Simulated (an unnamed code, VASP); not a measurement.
**SnO2: VASP beside the unnamed code**

Wanted: the spread between two codes on one cell, functional and k mesh. The cell is taken from a series of runs on this material, whose earlier steps may have relaxed, scaled, displaced or heated it; both programs get it as it stands.

Method: plane waves, with VASP 6.6.1 beside it; PBE, in the unnamed code.

**1. Set-up**

The cell holds 3 atoms: 1 Sn and 2 O. Cell: a = 3.163 Å, b = 3.211 Å, c = 28.308 Å, α = 90.0°, β = 90.0°, γ = 119.5°. Vacuum lies along c.

**2. VASP: zone-centre phonons, PBE, pair 1**

Second derivatives magnify differences that forces hide, and they need a tight electronic threshold.

Lines of VASP's logs that name or quote its potential files are left out.

The input, INCAR:

```
SYSTEM = SnO2
PREC = Accurate
ENCUT = 600
EDIFF = 1E-08
NELM = 120
ISMEAR = 0
SIGMA = 0.01
LREAL = .FALSE.
ALGO = Normal
GGA = PE
NBANDS = 19
LORBIT = 11
LWAVE = .FALSE.
LCHARG = .FALSE.
ISIF = 2
IBRION = 8
LASPH = .TRUE.
GGA_COMPAT = .FALSE.
EFERMI = MIDGAP
NELMDL = -8
KPAR = 2
```

The input, POSCAR:

```
SnO2
1.0
    3.1627314711      0.0000000000      0.0000000000
   -1.5813657355      2.7949038768      0.0000000000
    0.0000000000      0.0000000000     28.3080000000
Sn O
1 2
Direct
    0.0000000000      0.0000000000      0.3532570298
    0.3330668556      0.6661337111      0.3895096912
    0.6669331444      0.3338662889      0.3170043684
```

The input, KPOINTS:

```
Automatic mesh
0
Gamma
9 9 1
0 0 0
```

PAW data sets: Sn_d and O (PBE family, release 64).

The run is started by

```
$ mpirun -np 2 vasp_std
```

Numbers of over 12 decimals in the logs are rounded to 6 here.

Output:

```text
[banner, memory and clock lines left out]
running    2 mpi-ranks, on    1 nodes
 distrk:  each k-point on    1 cores,    2 groups
 distr:  one band on    1 cores,    1 groups

 POSCAR found type information on POSCAR SnO
 POSCAR found :  2 types and       3 ions
 LDA part: xc-table for (Slater+PW92), standard interpolation
 POSCAR, INCAR and KPOINTS ok, starting setup
 FFT: planning ... GRIDC
 FFT: planning ... GRID_SOFT
 FFT: planning ... GRID
 WAVECAR not read
 entering main loop
       N       E                     dE             d eps       ncg     rms          rms(c)
DAV:   1     0.262891489271E+03    0.26289E+03   -0.12218E+04  1022   0.124E+03
DAV:   2     0.195678183617E+02   -0.24332E+03   -0.23351E+03  1309   0.287E+02
DAV:   3    -0.200093354317E+02   -0.39577E+02   -0.39129E+02  1203   0.139E+02
DAV:   4    -0.211229313221E+02   -0.11136E+01   -0.11128E+01  1325   0.281E+01
DAV:   5    -0.211417409132E+02   -0.18810E-01   -0.18808E-01  1271   0.340E+00
DAV:   6    -0.211424329434E+02   -0.69203E-03   -0.69203E-03  1303   0.641E-01
DAV:   7    -0.211424563227E+02   -0.23379E-04   -0.23379E-04  1389   0.102E-01
DAV:   8    -0.211424565051E+02   -0.18238E-06   -0.18239E-06  1342   0.916E-03    0.108E+01
DAV:   9    -0.181815535734E+02    0.29609E+01   -0.13821E+01  1489   0.600E+01    0.451E+00
DAV:  10    -0.181903517454E+02   -0.87982E-02   -0.77116E-01   971   0.686E+00    0.226E+00
DAV:  11    -0.181705319532E+02    0.19820E-01   -0.75212E-02  1175   0.295E+00    0.740E-01
DAV:  12    -0.181676335972E+02    0.28984E-02   -0.13591E-02  1522   0.189E+00    0.100E-01
DAV:  13    -0.181681741676E+02   -0.54057E-03   -0.20129E-03  1146   0.410E-01    0.384E-02
DAV:  14    -0.181682171619E+02   -0.42994E-04   -0.12549E-04  1441   0.115E-01    0.166E-02
[...]
DAV:  20    -0.181684909845E+02   -0.16094E-04   -0.43032E-07  1205   0.349E-03    0.930E-04
DAV:  21    -0.181684989171E+02   -0.79325E-05   -0.39860E-07  1239   0.432E-03    0.385E-04
DAV:  22    -0.181685004000E+02   -0.14829E-05   -0.20483E-08  1195   0.138E-03    0.160E-04
DAV:  23    -0.181685015466E+02   -0.11466E-05   -0.99651E-09   966   0.680E-04    0.581E-05
DAV:  24    -0.181685020730E+02   -0.52647E-06   -0.52155E-09   985   0.415E-04    0.367E-05
DAV:  25    -0.181685021776E+02   -0.10460E-06   -0.59129E-10  1039   0.156E-04    0.151E-05
DAV:  26    -0.181685022034E+02   -0.25801E-07    0.27118E-11  1078   0.818E-05    0.119E-05
DAV:  27    -0.181685022101E+02   -0.66661E-08    0.81078E-11   941   0.707E-05
   1 F= -.18168502E+02 E0= -.18168502E+02  d E =0.000000E+00
 Linear response reoptimize wavefunctions to high precision
DAV:   1    -0.181685022162E+02   -0.60636E-08    0.10604E-10   942   0.468E-05
DAV:   2    -0.181685022162E+02    0.18190E-11    0.11300E-10  1031   0.165E-05
 Linear response DOF=           6
 Linear response progress:
  Degree of freedom:   1/  6
       N       E                     dE             d eps       ncg     rms          rms(c)
RMM:   1    -0.198839036559E+00   -0.19884E+00    0.20330E+00  1216   0.179E+01
RMM:   2    -0.205609988738E+00   -0.67710E-02   -0.19142E-02  1729   0.114E+00    0.948E-02
RMM:   3    -0.205344202328E+00    0.26579E-03   -0.14851E-03  1796   0.275E-01    0.534E-02
RMM:   4    -0.204941447238E+00    0.40276E-03   -0.15417E-04  1858   0.934E-02    0.282E-02
RMM:   5    -0.204768890321E+00    0.17256E-03   -0.33104E-05  1862   0.423E-02    0.661E-03
RMM:   6    -0.204758622564E+00    0.10268E-04   -0.46266E-06  2023   0.155E-02    0.194E-03
RMM:   7    -0.204768855282E+00   -0.10233E-04   -0.68472E-07  2027   0.538E-03    0.479E-04
RMM:   8    -0.204769051299E+00   -0.19602E-06   -0.84678E-08  2040   0.201E-03    0.104E-04
RMM:   9    -0.204769574883E+00   -0.52358E-06    0.20870E-07  2012   0.882E-04    0.317E-05
RMM:  10    -0.204769632327E+00   -0.57444E-07    0.18426E-08  2126   0.418E-04    0.936E-06
RMM:  11    -0.204769619585E+00    0.12742E-07   -0.97537E-08  2102   0.229E-04    0.289E-06
RMM:  12    -0.204769596390E+00    0.23196E-07   -0.10798E-08  2072   0.146E-04    0.442E-06
RMM:  13    -0.204769571139E+00    0.25251E-07   -0.16060E-08  2051   0.104E-04    0.150E-06
RMM:  14    -0.204769561623E+00    0.95159E-08   -0.19603E-08  1933   0.806E-05    0.130E-06
 first order change of Fermi-energy   0.35872E-04
 force on displaced ion       1 direction 1 : -15.382   0.000   0.000
 Linear response progress:
  Degree of freedom:   2/  6
       N       E                     dE             d eps       ncg     rms          rms(c)
RMM:   1    -0.199355285734E+00   -0.19936E+00    0.20224E+00  1215   0.179E+01
RMM:   2    -0.205946707535E+00   -0.65914E-02   -0.19285E-02  1742   0.115E+00    0.943E-02
RMM:   3    -0.205673254536E+00    0.27345E-03   -0.15065E-03  1779   0.279E-01    0.529E-02
RMM:   4    -0.205268642143E+00    0.40461E-03   -0.15702E-04  1861   0.960E-02    0.288E-02
RMM:   5    -0.205128323279E+00    0.14032E-03   -0.36445E-05  1955   0.446E-02    0.153E-02
RMM:   6    -0.205074222529E+00    0.54101E-04   -0.81890E-06  1947   0.226E-02    0.382E-03
RMM:   7    -0.205077147476E+00   -0.29249E-05   -0.11671E-06  2059   0.745E-03    0.566E-04
RMM:   8    -0.205080633230E+00   -0.34858E-05   -0.19146E-07  2077   0.270E-03    0.352E-04
RMM:   9    -0.205080479208E+00    0.15402E-06   -0.21925E-08  2061   0.114E-03    0.873E-05
[...]
RMM:   6    -0.244723065896E+00    0.58882E-04   -0.44148E-05  1901   0.365E-02    0.860E-03
RMM:   7    -0.244784633240E+00   -0.61567E-04   -0.69800E-06  1933   0.136E-02    0.261E-03
RMM:   8    -0.244808549011E+00   -0.23916E-04   -0.11524E-05  1897   0.120E-02    0.162E-03
RMM:   9    -0.244796633209E+00    0.11916E-04   -0.27335E-06  1973   0.620E-03    0.990E-04
RMM:  10    -0.244804573028E+00   -0.79398E-05   -0.16191E-06  1863   0.362E-03    0.362E-04
RMM:  11    -0.244802325212E+00    0.22478E-05   -0.93806E-07  1905   0.201E-03    0.421E-04
RMM:  12    -0.244803427176E+00   -0.11020E-05    0.28655E-07  1967   0.143E-03    0.133E-04
RMM:  13    -0.244803661955E+00   -0.23478E-06    0.15195E-06  2035   0.520E-04    0.963E-05
RMM:  14    -0.244803618954E+00    0.43001E-07    0.56357E-08  1910   0.487E-04    0.330E-05
RMM:  15    -0.244803683130E+00   -0.64177E-07    0.10054E-07  1992   0.183E-04    0.212E-05
RMM:  16    -0.244803689563E+00   -0.64329E-08   -0.21796E-08  1906   0.240E-04    0.138E-05
 first order change of Fermi-energy  -0.68654E-04
 force on displaced ion       1 direction 3 :   0.000   1.002 -26.570
 Linear response progress:
  Degree of freedom:   4/  6
       N       E                     dE             d eps       ncg     rms          rms(c)
RMM:   1    -0.370713064789E+00   -0.37071E+00    0.23249E-01  3357   0.407E+00
RMM:   2    -0.355270403169E+00    0.15443E-01   -0.11030E-02  2635   0.114E+00    0.156E-01
RMM:   3    -0.357316806649E+00   -0.20464E-02   -0.15742E-03  2804   0.304E-01    0.843E-02
RMM:   4    -0.358983120791E+00   -0.16663E-02   -0.49291E-04  2699   0.161E-01    0.177E-02
RMM:   5    -0.359007551866E+00   -0.24431E-04   -0.39615E-05  3087   0.419E-02    0.865E-03
RMM:   6    -0.358904698704E+00    0.10285E-03   -0.80979E-06  3141   0.177E-02    0.176E-03
RMM:   7    -0.358935788556E+00   -0.31090E-04   -0.54709E-07  3161   0.522E-03    0.862E-04
RMM:   8    -0.358926532865E+00    0.92557E-05   -0.56851E-09  3214   0.209E-03    0.144E-04
RMM:   9    -0.358927193104E+00   -0.66024E-06   -0.25557E-07  3351   0.650E-04    0.633E-05
RMM:  10    -0.358927843556E+00   -0.65045E-06    0.24010E-07  3308   0.256E-04    0.156E-05
RMM:  11    -0.358927906058E+00   -0.62501E-07    0.35515E-08  3355   0.119E-04    0.567E-06
RMM:  12    -0.358927945631E+00   -0.39573E-07   -0.16694E-07  3317   0.787E-05    0.239E-06
RMM:  13    -0.358927933280E+00    0.12351E-07   -0.66983E-08  3286   0.632E-05    0.584E-07
RMM:  14    -0.358927933815E+00   -0.53490E-09   -0.10156E-08  3009   0.589E-05    0.263E-07
 first order change of Fermi-energy   0.13142E-03
 force on displaced ion       2 direction 1 :  -9.549  -0.005  -0.001
 Linear response progress:
  Degree of freedom:   5/  6
       N       E                     dE             d eps       ncg     rms          rms(c)
RMM:   1    -0.368715540849E+00   -0.36872E+00    0.25699E-01  2048   0.405E+00
RMM:   2    -0.355661124751E+00    0.13054E-01   -0.10311E-02  1616   0.112E+00    0.155E-01
RMM:   3    -0.357661454555E+00   -0.20003E-02   -0.15260E-03  1724   0.299E-01    0.838E-02
RMM:   4    -0.359311578714E+00   -0.16501E-02   -0.48811E-04  1655   0.161E-01    0.178E-02
RMM:   5    -0.359335706972E+00   -0.24128E-04   -0.38264E-05  1896   0.411E-02    0.932E-03
RMM:   6    -0.359232214689E+00    0.10349E-03   -0.82254E-06  1906   0.178E-02    0.205E-03
RMM:   7    -0.359246031874E+00   -0.13817E-04   -0.43468E-07  1952   0.487E-03    0.108E-03
RMM:   8    -0.359257562193E+00   -0.11530E-04   -0.11192E-07  1917   0.209E-03    0.402E-04
RMM:   9    -0.359251977408E+00    0.55848E-05    0.25856E-08  1946   0.839E-04    0.832E-05
RMM:  10    -0.359253462513E+00   -0.14851E-05   -0.33033E-09  1934   0.323E-04    0.287E-05
RMM:  11    -0.359253437612E+00    0.24901E-07   -0.15160E-08  2020   0.150E-04    0.618E-06
RMM:  12    -0.359253564111E+00   -0.12650E-06   -0.16802E-07  2028   0.908E-05    0.349E-06
RMM:  13    -0.359253549623E+00    0.14488E-07   -0.10090E-07  1986   0.722E-05    0.210E-06
RMM:  14    -0.359253560732E+00   -0.11109E-07   -0.52989E-09  1970   0.668E-05    0.137E-06
RMM:  15    -0.359253556223E+00    0.45086E-08   -0.44703E-09  1918   0.669E-05    0.844E-07
 first order change of Fermi-energy  -0.75506E-01
 force on displaced ion       2 direction 2 :  -0.000  -8.927   0.362
 Linear response progress:
  Degree of freedom:   6/  6
       N       E                     dE             d eps       ncg     rms          rms(c)
RMM:   1    -0.409980395479E+00   -0.40998E+00    0.21745E-01  2007   0.420E+00
RMM:   2    -0.397378065745E+00    0.12602E-01   -0.13888E-02  1687   0.101E+00    0.194E-01
RMM:   3    -0.398236082725E+00   -0.85802E-03   -0.22653E-03  1835   0.322E-01    0.824E-02
RMM:   4    -0.398886471252E+00   -0.65039E-03   -0.34026E-04  1822   0.130E-01    0.391E-02
RMM:   5    -0.399292698642E+00   -0.40623E-03   -0.18759E-04  1906   0.851E-02    0.118E-02
RMM:   6    -0.399260484986E+00    0.32214E-04   -0.83072E-06  1947   0.200E-02    0.736E-03
RMM:   7    -0.399113945474E+00    0.14654E-03   -0.37268E-06  1748   0.126E-02    0.209E-03
RMM:   8    -0.399109468420E+00    0.44771E-05   -0.68882E-07  1825   0.486E-03    0.153E-03
RMM:   9    -0.399069130943E+00    0.40337E-04   -0.27257E-06  1916   0.605E-03    0.659E-04
RMM:  10    -0.399053751805E+00    0.15379E-04   -0.84802E-07  1876   0.292E-03    0.353E-04
RMM:  11    -0.399043698998E+00    0.10053E-04   -0.10125E-06  1958   0.175E-03    0.253E-04
RMM:  12    -0.399040537342E+00    0.31617E-05   -0.24331E-06  1871   0.122E-03    0.941E-05
RMM:  13    -0.399039113390E+00    0.14240E-05   -0.11069E-06  2023   0.542E-04    0.850E-05
RMM:  14    -0.399037830658E+00    0.12827E-05    0.42459E-07  1803   0.423E-04    0.396E-05
RMM:  15    -0.399037224482E+00    0.60618E-06   -0.29642E-07  2041   0.207E-04    0.210E-05
RMM:  16    -0.399036915054E+00    0.30943E-06    0.60791E-08  1858   0.187E-04    0.129E-05
RMM:  17    -0.399036740463E+00    0.17459E-06    0.13516E-07  1965   0.148E-04    0.633E-06
RMM:  18    -0.399036696752E+00    0.43711E-07   -0.92778E-08  1970   0.107E-04    0.531E-06
RMM:  19    -0.399036661743E+00    0.35009E-07    0.35151E-09  1981   0.887E-05    0.183E-06
RMM:  20    -0.399036641010E+00    0.20733E-07   -0.46611E-08  2000   0.771E-05    0.141E-06
RMM:  21    -0.399036637174E+00    0.38363E-08    0.56367E-09  1930   0.720E-05    0.676E-07
 first order change of Fermi-energy  -0.18909E+01
 force on displaced ion       2 direction 3 :   0.000   0.357 -13.540
 Linear response finished
```

From OUTCAR (step 2):

```text
ion  position               nearest neighbor table
   1  0.000  0.000  0.353-   3 2.10   2 2.10   3 2.10   2 2.10   3 2.13   2 2.13
   2  0.333  0.666  0.390-   1 2.10   1 2.10   1 2.13
   3  0.667  0.334  0.317-   1 2.10   1 2.10   1 2.13

  LATTYP: Found a base centered orthorhombic cell.
 ALAT       =     3.1627314711
 B/A-ratio  =     1.7673987832
 C/A-ratio  =     8.9504911367

 Subroutine GETGRP returns: Found  4 space group operations
 (whereof  2 operations were pure point group operations)

The static configuration has the point symmetry C_1h.
 The point group associated with its full space group is C_2h.

 Found     25 irreducible k-points:

   k-points           NKPTS =     25   k-points in BZ     NKDIM =     25   number of bands    NBANDS=     19

   dimension x,y,z NGX =    28 NGY =   28 NGZ =  240
   dimension x,y,z NGXF=    56 NGYF=   56 NGZF=  480

   ENCUT  =  600.0 eV  44.10 Ry    6.64 a.u.   6.32  6.41 56.54*2*pi/ulx,y,z

   NELECT =      26.0000    total number of electrons

 k-points in reciprocal lattice and weights: Automatic mesh
   0.00000000  0.00000000  0.00000000       0.012
   0.11111111  0.00000000  0.00000000       0.049
   0.22222222 -0.00000000  0.00000000       0.049
   0.33333333  0.00000000  0.00000000       0.049
   0.44444444 -0.00000000  0.00000000       0.049
   0.00000000  0.11111111  0.00000000       0.025
   0.11111111  0.11111111  0.00000000       0.049
   0.22222222  0.11111111  0.00000000       0.049
   0.33333333  0.11111111  0.00000000       0.049
[...]
0.00000000  0.44444444  0.00000000       0.025
   0.11111111  0.44444444  0.00000000       0.025

 average (electrostatic) potential at core
       1-111.4591       2 -79.7528       3 -79.7528

  Total        1.6783415      0.5872086      0.0323997      0.0000000     -0.0075815     -0.0000000
  in kB       10.7461410      3.7597989      0.2074501      0.0000000     -0.0485429     -0.0000000
  external PRESSURE =       4.9044633 kB  Pullay stress =       0.0000000 kB

  energy-cutoff  :      600.00
  volume of cell :      250.23
      direct lattice vectors                 reciprocal lattice vectors
     3.162731471  0.000000000  0.000000000     0.316182391  0.178897029  0.000000000
    -1.581365735  2.794903877  0.000000000     0.000000000  0.357794058  0.000000000
     0.000000000  0.000000000 28.308000000     0.000000000  0.000000000  0.035325703

 POSITION                                       TOTAL-FORCE (eV/Angst)
 -----------------------------------------------------------------------------------
      0.00000      0.00000     10.00000         0.000000      0.000000      0.000000
      0.00000      1.86178     11.02624        -0.000000     -0.003821      0.057819
      1.58137      0.93312      8.97376         0.000000      0.003821     -0.057819
 -----------------------------------------------------------------------------------
    total drift:                                0.000000     -0.000001      0.000070

 Eigenvectors and eigenvalues of the dynamical matrix
 ----------------------------------------------------

   1 f  =   16.080236 THz   101.035100 2PiTHz  536.378921 cm-1    66.502481 meV
             X         Y         Z           dx          dy          dz
      0.000000  0.000000 10.000000     0.000000    0.035965   -0.459222
      0.000000  1.861780 11.026240    -0.000000   -0.049037    0.625705
      1.581366  0.933124  8.973760    -0.000000   -0.049037    0.625705

   2 f  =   14.518363 THz    91.221564 2PiTHz  484.280455 cm-1    60.043097 meV
             X         Y         Z           dx          dy          dz
      0.000000  0.000000 10.000000     0.000000    0.000000    0.000000
      0.000000  1.861780 11.026240    -0.000000   -0.053054    0.705114
      1.581366  0.933124  8.973760     0.000000    0.053054   -0.705114

   3 f  =   13.213380 THz    83.022116 2PiTHz  440.750919 cm-1    54.646125 meV
             X         Y         Z           dx          dy          dz
      0.000000  0.000000 10.000000     0.000000    0.000000   -0.000000
      0.000000  1.861780 11.026240    -0.707107   -0.000000   -0.000000
      1.581366  0.933124  8.973760     0.707107    0.000000    0.000000

   4 f  =   12.904881 THz    81.083758 2PiTHz  430.460490 cm-1    53.370275 meV
             X         Y         Z           dx          dy          dz
      0.000000  0.000000 10.000000     0.000000    0.000000    0.000000
      0.000000  1.861780 11.026240     0.000000   -0.705114   -0.053054
      1.581366  0.933124  8.973760    -0.000000    0.705114    0.053054

   5 f  =   12.197788 THz    76.640961 2PiTHz  406.874404 cm-1    50.445974 meV
             X         Y         Z           dx          dy          dz
      0.000000  0.000000 10.000000     0.461349    0.000000    0.000000
      0.000000  1.861780 11.026240    -0.627359   -0.000000   -0.000000
      1.581366  0.933124  8.973760    -0.627359   -0.000000   -0.000000

   6 f  =   11.562905 THz    72.651875 2PiTHz  385.696995 cm-1    47.820311 meV
             X         Y         Z           dx          dy          dz
      0.000000  0.000000 10.000000    -0.000000    0.459126    0.035978
      0.000000  1.861780 11.026240     0.000000   -0.625740   -0.049032
      1.581366  0.933124  8.973760     0.000000   -0.625740   -0.049032

   7 f/i=    0.002887 THz     0.018141 2PiTHz    0.096306 cm-1     0.011940 meV
             X         Y         Z           dx          dy          dz
      0.000000  0.000000 10.000000    -0.000000   -0.232710   -0.856546
      0.000000  1.861780 11.026240    -0.000000   -0.085368   -0.314324
      1.581366  0.933124  8.973760    -0.000000   -0.085368   -0.314324

   8 f/i=    0.003430 THz     0.021548 2PiTHz    0.114397 cm-1     0.014183 meV
             X         Y         Z           dx          dy          dz
      0.000000  0.000000 10.000000    -0.000000   -0.856596    0.232700
      0.000000  1.861780 11.026240    -0.000000   -0.314257    0.085382
      1.581366  0.933124  8.973760    -0.000000   -0.314257    0.085382

   9 f/i=    0.007665 THz     0.048158 2PiTHz    0.255664 cm-1     0.031698 meV
             X         Y         Z           dx          dy          dz
      0.000000  0.000000 10.000000     0.887219   -0.000000    0.000000
      0.000000  1.861780 11.026240     0.326223   -0.000000    0.000000
      1.581366  0.933124  8.973760     0.326223   -0.000000    0.000000

 ELASTIC MODULI CONTR FROM IONIC RELAXATION (kBar)
 Direction    XX          YY          ZZ          XY          YZ          ZX
 --------------------------------------------------------------------------------
 XX        -103.4443    -96.0182   -135.7632     -0.0000     22.1964      0.0000
 YY         -96.0182    -92.2282   -129.7371     -0.0000     -1.0691     -0.0000
 ZZ        -135.7632   -129.7371   -182.6394     -0.0000      3.1495      0.0000
 XY          -0.0000     -0.0000     -0.0000     -4.4154     -0.0000     25.3980
 YZ          22.1964     -1.0691      3.1495     -0.0000   -156.1247     -0.0000
 ZX           0.0000     -0.0000      0.0000     25.3980     -0.0000   -146.0935
 --------------------------------------------------------------------------------
```

(Part 1 of 3 ends here.)

[Lines on the potential files, build, host, timing and source positions are cut from VASP's logs without a mark.]

[Logs are printed without paths, hosts, clocks, repeated set-up lines and the standing remarks that a program may print on its own settings, such as how far it seeks lower states.]

[Hosts, paths, dates, database ids (printed as entryN), source tags and the programs' standing remarks are cut or masked in the printed files.]

[VASP runs that did not converge can be left out without a line of their own.]
